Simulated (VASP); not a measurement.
G0W0@PBE gap of AlN (wurtzite) on a 4×4×2 Γ-centred mesh, against NBANDS, at ENCUTGW = 200 and NOMEGA = 64; VASP with its GW potentials, 500 eV. The gap is the smallest on this mesh. Fit it as a straight line in 1/NBANDS.

```tsv
NBANDS	gap (eV)
192	5.891
288	5.921
448	5.940
640	5.934
```

Problem. Fit the rows as the text says and predict the value at 896.

Solution. The intercept is 5.962 eV. It is not the limit in NBANDS, since the gap no longer follows the line at many bands and levels off near 5.933 eV at this ENCUTGW. The line misses the rows by up to 0.008 and gives 5.947 at 896. The run gave 5.933, -0.014 from the line.

Left out are failed runs, those that VASP or the mesh makes unfit, and the lowest settings.

The compound is AlN in the wurtzite structure. The cell was not relaxed at this level.
